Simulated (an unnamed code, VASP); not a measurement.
Cd2SO in VASP and in the unnamed code

```xyz
4
Lattice="3.9190 0.0774 0.0000 0.0774 3.9190 0.0000 0.0000 0.0000 5.2880" Properties=species:S:1:pos:R:3 pbc="T T T"
O     0.0000    0.0000    0.0000
Cd    0.0387    1.9595    4.2138
Cd    1.9595    0.0387    1.0743
S     1.9982    1.9982    2.6440
```

Change from the starting cell: shear_xy strain +4.0%.

Alike in both runs: task single point; functional PBE; k mesh 6 × 6 × 6; occupations fermi-dirac, width 0.02 eV; no spin polarisation.

|  | VASP | unnamed code |
| --- | --- | --- |
| version | VASP 6.6.1 | unnamed code |
| potentials or method | VASP PAW PBE potentials, release 64 (O, Cd, S) | plane waves, PAW |
| plane-wave cutoff (eV) | 520 | 420 |
| valence electrons in the cell | 36 | 52 |

|  | VASP | unnamed code | unnamed code less VASP |
| --- | --- | --- | --- |
| pressure (GPa) | 3.0 | 2.3 | -0.67 |
| largest component of the traceless stress (GPa) | 0.40 | 0.42 | +0.020 |
| rms of the force components (eV/Å) | 0.061 | 0.048 | -0.0127 |

The two sets of potentials don't hold the same shells in valence.

Cost of the runs:

|  | VASP | unnamed code |
| --- | --- | --- |
| wall time | not given | 9.4 s |
| run on | 1 core | 4 threads |
| processor | AMD EPYC 9R45 (Zen 5) | not recorded |
| launch command | `mpirun -np 1 vasp_std > vasp.out` | `dft run input.yaml --threads 4 --pin off --max-ram 3686MiB --backend cpu --events-out ev --progress --plain --runs-dir out` |

Each time is that of a single run on a host shared with other jobs, which can slow it. A time includes anything else that the run computed. The unnamed code was a development build. These times show the scale of the cost.
